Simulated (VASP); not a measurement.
These are PBE GGA, VASP's PBE PAW potentials (set 64) (plane waves; VASP) values and carry that method's errors. For the first row: Numerical set-up: 520 eV cut-off, 16×16×16 Γ-centred mesh, first-order Methfessel-Paxton smearing of 0.10 eV, potentials In_d.

```csv
system,energy (eV/atom)
In (bct),-2.5607
In atom,-0.2489
```

Atoms are spin-polarised in a large box without symmetry, with the spin fixed by Hund's rule, and may not be in the lowest state of each functional; no zero-point energy is added. Spin–orbit coupling is left out; it would lower the free In atom (one 5p electron) and so reduce the computed cohesive energy.

Question: From the energies in the table, work out the cohesive energy per atom of In. How does it compare with the measured value?

Answer: The references average (1×(-0.2489))/1 = -0.2489 eV, so the cohesive energy is -0.2489 − (-2.5607) = 2.312 eV/atom. Measured: 2.520 eV/atom at 0 K (as given by Kittel, Introduction to Solid State Physics (2005); 0 K, 1 atm; zero-point vibration energy not added).

The solid is elemental In in the bct structure.
